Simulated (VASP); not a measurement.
# OC in VASP: notebook

Runs on OC. Level: HSE06. Tasks: single point, relaxation of the atoms.

All numbers are computed with VASP 6.6.1; they aren't measurements. Logs are shortened: lines on timing, memory, paths and dates and some standing lists are left out, and cuts for length are marked.

### 1 The cell of the first run

The cell holds a molecule in a box, 2 atoms: a = 11.000 Å, b = 11.500 Å, c = 12.000 Å, α = 90.00°, β = 90.00°, γ = 90.00°.

### 2 Single point, HSE06

Contents of POSCAR:

```
CO
1.0
   11.0000000000      0.0000000000      0.0000000000
    0.0000000000     11.5000000000      0.0000000000
    0.0000000000      0.0000000000     12.0000000000
O C
1 1
Direct
    0.5000000000      0.5000000000      0.5467809688
    0.5000000000      0.5000000000      0.4532190312
```

Contents of INCAR.step1:

```
PREC = Accurate ; ENCUT = 520
EDIFF = 1E-5 ; ISMEAR = 0
SIGMA = 0.01 ; LREAL = False
LASPH = True ; NELM = 60
ALGO = Normal ; ISIF = 2
LWAVE = True ; LCHARG = False
GGA = PE ; NBANDS = 12
LUSENCCL = False
```

Contents of INCAR.step2:

```
PREC = Accurate ; ENCUT = 520
EDIFF = 1E-6 ; ISMEAR = 0
SIGMA = 0.01 ; LREAL = False
LASPH = True ; NELM = 60
ALGO = Normal ; ISIF = 2
LWAVE = False ; LCHARG = False
GGA = PE ; LHFCALC = True
HFSCREEN = 0.2079 ; PRECFOCK = Normal
ISTART = 1 ; NBANDS = 12
LUSENCCL = False
```

Contents of KPOINTS:

```
regular mesh
0
Gamma
  1 1 1
```

Potentials or basis: VASP PAW PBE potentials, release 64 (O, C).

Run with:

```
$ cat potpaw_PBE.64/O/POTCAR potpaw_PBE.64/C/POTCAR > POTCAR
$ cp INCAR.step1 INCAR
$ mpirun -np 1 vasp_gam > vasp.out
$ cp INCAR.step2 INCAR
$ mpirun -np 1 vasp_gam > vasp.out
```

OUTCAR:

```text
PREC = Accurate
   ENCUT = 520
   EDIFF = 1E-6
   ISMEAR = 0
   LREAL = False
   LASPH = True
   NELM = 60
   ISIF = 2
   GGA = PE
   LHFCALC = True
   HFSCREEN = 0.2079
   PRECFOCK = Normal
   ISTART = 1

 ion  position               nearest neighbor table
   1  0.500  0.500  0.547-   2 1.12
   2  0.500  0.500  0.453-   1 1.12

  LATTYP: Found a simple orthorhombic cell.
 ALAT       =    11.0000000000
 B/A-ratio  =     1.0454545455
 C/A-ratio  =     1.0909090909

  Lattice vectors:

 A1 = (  11.0000000000,   0.0000000000,   0.0000000000)
 A2 = (   0.0000000000,  11.5000000000,   0.0000000000)
 A3 = (   0.0000000000,   0.0000000000,  12.0000000000)

Analysis of symmetry for initial positions (statically):
=====================================================================
 Subroutine PRICEL returns:
 Original cell was already a primitive cell.

 Routine SETGRP: Setting up the symmetry group for a
 simple orthorhombic supercell.

 Subroutine GETGRP returns: Found  4 space group operations
 (whereof  4 operations were pure point group operations)
 out of a pool of  8 trial point group operations.

The static configuration has the point symmetry C_2v.

Analysis of symmetry for dynamics (positions and initial velocities):
=====================================================================
 Subroutine PRICEL returns:
 Original cell was already a primitive cell.

 Routine SETGRP: Setting up the symmetry group for a
 simple orthorhombic supercell.

 Subroutine GETGRP returns: Found  4 space group operations
 (whereof  4 operations were pure point group operations)
 out of a pool of  8 trial point group operations.

The dynamic configuration has the point symmetry C_2v.

 Subroutine INISYM returns: Found  4 space group operations
 (whereof  4 operations are pure point group operations),
 and found     1 'primitive' translations

----------------------------------------------------------------------------------------

                                     Primitive cell

  volume of cell :    1518.0000

  direct lattice vectors                    reciprocal lattice vectors
    11.000000000  0.000000000  0.000000000     0.090909091  0.000000000  0.000000000
     0.000000000 11.500000000  0.000000000     0.000000000  0.086956522  0.000000000
     0.000000000  0.000000000 12.000000000     0.000000000  0.000000000  0.083333333

  length of vectors
    11.000000000 11.500000000 12.000000000     0.090909091  0.086956522  0.083333333

  position of ions in fractional coordinates (direct lattice)
     0.500000000  0.500000000  0.546780969
     0.500000000  0.500000000  0.453219031

  ion indices of the primitive-cell ions
   primitive index   ion index
                 1           1
                 2           2

----------------------------------------------------------------------------------------

 KPOINTS: regular mesh

Automatic generation of k-mesh.
 Grid dimensions read from file:
 generate k-points for:    1    1    1

 Generating k-lattice:

  Cartesian coordinates                     Fractional coordinates (reciprocal lattice)
     0.090909091  0.000000000  0.000000000     1.000000000  0.000000000  0.000000000
     0.000000000  0.086956522  0.000000000     0.000000000  1.000000000  0.000000000
     0.000000000  0.000000000  0.083333333     0.000000000  0.000000000  1.000000000

  Length of vectors
     0.090909091  0.086956522  0.083333333

  Shift w.r.t. Gamma in fractional coordinates (k-lattice)
     0.000000000  0.000000000  0.000000000

 Subroutine IBZKPT returns following result:
 ===========================================

 Found      1 irreducible k-points:

 Following reciprocal coordinates:
            Coordinates               Weight
  0.000000  0.000000  0.000000      1.000000
   k-points           NKPTS =      1   k-points in BZ     NKDIM =      1   number of bands    NBANDS=     12
   number of dos      NEDOS =    301   number of ions     NIONS =      2
   total plane-waves  NPLWV = 680400
   dimension x,y,z NGX =    84 NGY =   90 NGZ =   90
   dimension x,y,z NGXF=   168 NGYF=  180 NGZF=  180
   ions per type =               1   1
   NGX,Y,Z   is equivalent  to a cutoff of  12.70, 13.01, 12.47 a.u.
   NGXF,Y,Z  is equivalent  to a cutoff of  25.39, 26.02, 24.94 a.u.
 SYSTEM =  unknown system
   PREC   = accura    normal or accurate (medium, high low for compatibility)
   ISTART =      1    job   : 0-new  1-cont  2-samecut
   ICHARG =      0    charge: 1-file 2-atom 10-const
   ISPIN  =      1    spin polarized calculation?
   LNONCOLLINEAR =      F non collinear calculations
   LSORBIT =      F    spin-orbit coupling
   LASPH  =      T    aspherical Exc in radial PAW
   ENCUT  =  520.0 eV  38.22 Ry    6.18 a.u.  20.45 21.38 22.31*2*pi/ulx,y,z
   NELM   =     60;   NELMIN=  2; NELMDL=  0     # of ELM steps
   EDIFF  = 0.1E-05   stopping-criterion for ELM
   LREAL  =      F    real-space projection
   EDIFFG = 0.1E-04   stopping-criterion for IOM
   NSW    =      0    number of steps for IOM
   IBRION =     -1    ionic relax: 0-MD 1-quasi-New 2-CG
   NFREE  =      0    steps in history (QN), initial steepest desc. (CG)
   ISIF   =      2    stress and relaxation
   ISYM   =      3    0-nonsym 1-usesym 2-fastsym
   POTIM  = 0.5000    time-step for ionic-motion
   TEBEG  =    0.0;   TEEND  =   0.0 temperature during run
   PSTRESS=    0.0 pullay stress
   NELECT =      10.0000    total number of electrons
   NUPDOWN=      -1.0000    fix difference up-down
   EMIN   =  10.00;   EMAX   =-10.00  energy-range for DOS
   EFERMI =   0.00;   METHOD = LEGACY
   ISMEAR =     0;   SIGMA  =   0.01  broadening in eV -4-tet -1-fermi 0-gaus
   EFERMI_NEDOS =   21; number of points for ismear=-14 and -15
   IALGO  =     38    algorithm
   IMIX   =      1    mixing-type and parameters
     AMIX     =   0.40;   BMIX     =  1.00
     AMIX_MAG =   1.60;   BMIX_MAG =  1.00
  volume/ion in A,a.u.               =     759.00      5121.98
  Fermi-wavevector in a.u.,A,eV,Ry     =   0.306891  0.579940  1.281426  0.094182
  Thomas-Fermi vector in A             =   1.181261
   LORBIT       =      0    0 simple, 1 ext, 2 COOP (PROOUT), +10 PAW based schemes
   GGA     = PE    functional components
   LHFCALC =     T    Hartree Fock is set to
   PRECFOCK=normal    Normal, Fast or Accurate (Low or Medium for compatibility)
   ENCUT4O =  -1.0   cutoff for four orbital integrals eV
   NKREDX  =     1    reduce k-point grid by
   NKREDY  =     1    reduce k-point grid by
   NKREDZ  =     1    reduce k-point grid by
   AEXX    =    0.2500 exact exchange contribution
   HFSCREEN=    0.2079 screening length (either q_TF or 0.3 A-1)
   HFSCREENC=   0.2079 screening length for correlation (either q_TF or 0.3 A-1)
   ENCUTFOCK=  -1.0 apply spherical cutoff to Coloumb kernel
   IVDW    =     0    specifies the selected vdW correction
   LEPSILON=     F    determine dielectric tensor
   LRPA    =     F    only Hartree local field effects (RPA)
 non-spin polarized calculation
 Gauss-broadening in eV      SIGMA  =   0.01
  energy-cutoff  :      520.00
  volume of cell :     1518.00
 maximum number of plane-waves:     20458
 NGX is ok and might be reduce to    84
  NGX = 64; NGY = 70; NGZ = 70

 number of electron      10.0000005 magnetization

 Free energy of the ion-electron system (eV)
  ---------------------------------------------------
  ext. energy  EPLUGINS =         0.00000000
  ---------------------------------------------------
  free energy    TOTEN  =       -18.18689812 eV

  energy without entropy =      -18.18689812  energy(sigma->0) =      -18.18689812

 E-fermi : -10.0868     XC(G=0):  -0.3859

 val. band max:      -10.2193671617   @ k =   0.0000   0.0000   0.0000
 cond. band min:      -1.0263222093   @ k =   0.0000   0.0000   0.0000
 fundamental gap:      9.1930449524
 Fermi energy:       -10.0868424076

 k-point     1 :       0.0000    0.0000    0.0000
  band No.  band energies     occupation
      1     -32.3461      2.00000
      2     -15.7195      2.00000
      3     -13.0619      2.00000
      4     -13.0619      2.00000
      5     -10.2194      2.00000
      6      -1.0263      0.00000
      7      -1.0253      0.00000
      8      -0.1221      0.00000
      9       0.7886      0.00000
     10       0.9525      0.00000
     11       0.9885      0.00000
     12       1.0804      0.00000

------------------------ aborting loop because EDIFF is reached ----------------------------------------

  FORCE on cell =-STRESS in cart. coord.  units (eV):
  Direction    XX          YY          ZZ          XY          YZ          ZX
  --------------------------------------------------------------------------------------
  -------------------------------------------------------------------------------------
  Total       -0.0435397     -0.0411596      1.2057391      0.0000000      0.0000000      0.0000000
  in kB       -0.0459541     -0.0434421      1.2726007      0.0000000      0.0000000      0.0000000
  external PRESSURE =       0.3944015 kB  Pullay stress =       0.0000000 kB

 VOLUME and BASIS-vectors are now :
 -----------------------------------------------------------------------------
  energy-cutoff  :      520.00
  volume of cell :     1518.00
      direct lattice vectors                 reciprocal lattice vectors
    11.000000000  0.000000000  0.000000000     0.090909091  0.000000000  0.000000000
     0.000000000 11.500000000  0.000000000     0.000000000  0.086956522  0.000000000
     0.000000000  0.000000000 12.000000000     0.000000000  0.000000000  0.083333333

 POSITION                                       TOTAL-FORCE (eV/Angst)
 -----------------------------------------------------------------------------------
      5.50000      5.75000      6.56137         0.000000      0.000000      1.128507
      5.50000      5.75000      5.43863         0.000000      0.000000     -1.128507
 -----------------------------------------------------------------------------------
    total drift:                               -0.000000     -0.000000      0.001682

  FREE ENERGIE OF THE ION-ELECTRON SYSTEM (eV)
  ---------------------------------------------------
  free  energy   TOTEN  =       -18.1868981188 eV

  energy  without entropy=      -18.1868981188  energy(sigma->0) =      -18.18689812
```

Wall time 59 s (1 × NVIDIA H100 80GB with 1 thread of AMD EPYC 7R13 (Zen 3), shared host); peak memory 1.7 GiB.

What came out:

* Free energy: -18.1869 eV
* Largest force: 1.129 eV/Å
* Gap between the frontier levels: 9.19 eV

Forces in eV/Å, atoms in the order of the input:
```
O    0.000  0.000  1.129
C    0.000  0.000 -1.129
```

Caveat: the PAW data sets were made with another functional, which shifts forces and pressure a little.

### 3 Relaxation of the atoms, HSE06

Contents of POSCAR:

```
CO
1.0
   11.0000000000      0.0000000000      0.0000000000
    0.0000000000     11.5000000000      0.0000000000
    0.0000000000      0.0000000000     12.0000000000
O C
1 1
Direct
    0.5000000000      0.5000000000      0.5479310000
    0.5000000000      0.5000000000      0.4520690000
```

Contents of INCAR.step1:

```
  ALGO = Normal
  EDIFF = 1E-5
  ENCUT = 520
  GGA = PE
  ISMEAR = 0
  LASPH = T
  LCHARG = F
  LREAL = F
  LUSENCCL = F
  LWAVE = T
  NBANDS = 12
  NELM = 100
  PREC = Accurate
  SIGMA = 0.01
```

Contents of INCAR.step2:

```
  ALGO = Normal
  EDIFF = 1E-6
  EDIFFG = -0.01
  ENCUT = 520
  GGA = PE
  HFSCREEN = 0.2079
  IBRION = 2
  ISIF = 2
  ISMEAR = 0
  ISTART = 1
  LASPH = T
  LCHARG = F
  LHFCALC = T
  LREAL = F
  LUSENCCL = F
  LWAVE = F
  NELM = 100
  NSW = 80
  PREC = Accurate
  PRECFOCK = Normal
  SIGMA = 0.01
```

Contents of KPOINTS:

```
k-points
0
Gamma
  1 1 1
```

Potentials or basis: VASP PAW PBE potentials, release 64 (O, C).

Run with:

```
$ cat potpaw_PBE.64/O/POTCAR potpaw_PBE.64/C/POTCAR > POTCAR
$ cp INCAR.step1 INCAR
$ mpirun -np 1 vasp_gam > vasp.out
$ cp INCAR.step2 INCAR
$ mpirun -np 1 vasp_gam > vasp.out
```

OUTCAR:

```text
EDIFF = 1E-6
   EDIFFG = -0.01
   ENCUT = 520
   GGA = PE
   HFSCREEN = 0.2079
   IBRION = 2
   ISIF = 2
   ISMEAR = 0
   ISTART = 1
   LASPH = T
   LHFCALC = T
   LREAL = F
   NELM = 100
   NSW = 80
   PREC = Accurate
   PRECFOCK = Normal

 ion  position               nearest neighbor table
   1  0.500  0.500  0.548-   2 1.15
   2  0.500  0.500  0.452-   1 1.15

  LATTYP: Found a simple orthorhombic cell.
 ALAT       =    11.0000000000
 B/A-ratio  =     1.0454545455
 C/A-ratio  =     1.0909090909

  Lattice vectors:

 A1 = (  11.0000000000,   0.0000000000,   0.0000000000)
 A2 = (   0.0000000000,  11.5000000000,   0.0000000000)
[... 284 lines left out ...]
  ---------------------------------------------------
  free  energy   TOTEN  =       -18.1857238028 eV

  energy  without entropy=      -18.1857238028  energy(sigma->0) =      -18.18572380

[... ionic steps 4 to 9 ...]

--------------------------------------- Ionic step       10  -------------------------------------------

 number of electron      10.0000005 magnetization

------------------------ aborting loop because EDIFF is reached ----------------------------------------
[... 67 lines left out ...]
--------------------------------------- Ionic step       12  -------------------------------------------

 number of electron      10.0000005 magnetization

 Free energy of the ion-electron system (eV)
  ---------------------------------------------------
  ext. energy  EPLUGINS =         0.00000000
  ---------------------------------------------------
  free energy    TOTEN  =       -18.19175684 eV

  energy without entropy =      -18.19175684  energy(sigma->0) =      -18.19175684

 E-fermi : -10.1809     XC(G=0):  -0.3789

 val. band max:      -10.2411941679   @ k =   0.0000   0.0000   0.0000
 cond. band min:      -1.1094103612   @ k =   0.0000   0.0000   0.0000
 fundamental gap:      9.1317838067
 Fermi energy:       -10.1808679160

 k-point     1 :       0.0000    0.0000    0.0000
  band No.  band energies     occupation
      1     -32.2059      2.00000
      2     -15.7208      2.00000
      3     -12.9764      2.00000
      4     -12.9763      2.00000
      5     -10.2412      2.00000
      6      -1.1094      0.00000
      7      -1.1085      0.00000
      8      -0.1195      0.00000
      9       0.8234      0.00000
[... 27 lines left out ...]
  FREE ENERGIE OF THE ION-ELECTRON SYSTEM (eV)
  ---------------------------------------------------
  free  energy   TOTEN  =       -18.1917568355 eV

  energy  without entropy=      -18.1917568355  energy(sigma->0) =      -18.19175684

 reached required accuracy - stopping structural energy minimisation
```

OUTCAR.step1:

```text
EDIFF = 1E-5
   ENCUT = 520
   GGA = PE
   ISMEAR = 0
   LASPH = T
[... 212 lines left out ...]
 -----------------------------------------------------------------------------------
      5.50000      5.75000      6.57517         0.000000      0.000000     -0.789155
      5.50000      5.75000      5.42483         0.000000      0.000000      0.789155
 -----------------------------------------------------------------------------------
    total drift:                                0.000000      0.000000     -0.000450

  FREE ENERGIE OF THE ION-ELECTRON SYSTEM (eV)
  ---------------------------------------------------
  free  energy   TOTEN  =       -14.7889110030 eV

  energy  without entropy=      -14.7889110030  energy(sigma->0) =      -14.78891100
```

OSZICAR.step1:

```text
N       E                     dE             d eps       ncg     rms          rms(c)
DAV:   1     0.102307078520E+03    0.10231E+03   -0.22171E+03    32   0.434E+02
DAV:   2     0.164809518988E+02   -0.85826E+02   -0.85011E+02    44   0.805E+01
DAV:   3    -0.147091226317E+02   -0.31190E+02   -0.31149E+02    48   0.685E+01
DAV:   4    -0.155688368168E+02   -0.85971E+00   -0.85958E+00    24   0.129E+01
DAV:   5    -0.155754389018E+02   -0.66021E-02   -0.66021E-02    36   0.129E+00    0.688E+00
DAV:   6    -0.149499716770E+02    0.62547E+00   -0.38156E+00    28   0.106E+01    0.373E+00
DAV:   7    -0.148219796321E+02    0.12799E+00   -0.75391E-01    36   0.421E+00    0.194E+00
DAV:   8    -0.147849770640E+02    0.37003E-01   -0.15149E-01    24   0.241E+00    0.492E-01
DAV:   9    -0.147844085747E+02    0.56849E-03   -0.72751E-03    24   0.528E-01    0.120E-01
DAV:  10    -0.147850914888E+02   -0.68291E-03   -0.13291E-03    28   0.218E-01    0.373E-02
DAV:  11    -0.147865270916E+02   -0.14356E-02   -0.38537E-04    24   0.863E-02    0.177E-02
DAV:  12    -0.147872512528E+02   -0.72416E-03   -0.10152E-04    24   0.426E-02    0.109E-02
DAV:  13    -0.147881817816E+02   -0.93053E-03   -0.18750E-04    28   0.464E-02    0.614E-03
DAV:  14    -0.147885655776E+02   -0.38380E-03   -0.27132E-05    32   0.207E-02    0.384E-03
DAV:  15    -0.147888115830E+02   -0.24601E-03   -0.20156E-05    32   0.166E-02    0.274E-03
DAV:  16    -0.147888791302E+02   -0.67547E-04   -0.39576E-06    24   0.898E-03    0.157E-03
DAV:  17    -0.147889026943E+02   -0.23564E-04   -0.83173E-07    32   0.415E-03    0.104E-03
DAV:  18    -0.147889110030E+02   -0.83086E-05   -0.26777E-07    24   0.253E-03
   1 F= -.14788911E+02 E0= -.14788911E+02  d E =-.382067E-47
```

Run time: 3.2 min. Hardware: 1 × NVIDIA H100 80GB with 1 thread of AMD EPYC 7R13 (Zen 3), shared host; peak memory 1.7 GiB.

What came out:

```yaml
Free_energy: -18.1918 eV
Largest_force_after_relaxing: 0.009 eV/Å
Gap_between_the_frontier_levels: 9.13 eV
```

Forces on the atoms (eV/Å):
```
O    0.000  0.000 -0.009
C    0.000  0.000  0.009
```

Final structure:
```xyz
2
Lattice="11.0000 0.0000 0.0000 0.0000 11.5000 0.0000 0.0000 0.0000 12.0000" Properties=species:S:1:pos:R:3 pbc="T T T"
O     5.5000    5.7500    6.5658
C     5.5000    5.7500    5.4342
```

Levels at points of the mesh, in eV from the valence-band top:
```
           k point  band 3  band 4  band 5  band 6  band 7  band 8
(0.00, 0.00, 0.00)   -2.74   -2.74    0.00    9.13    9.13   10.12
```

Caveat: the PAW data sets were made with another functional, which shifts forces and pressure a little.
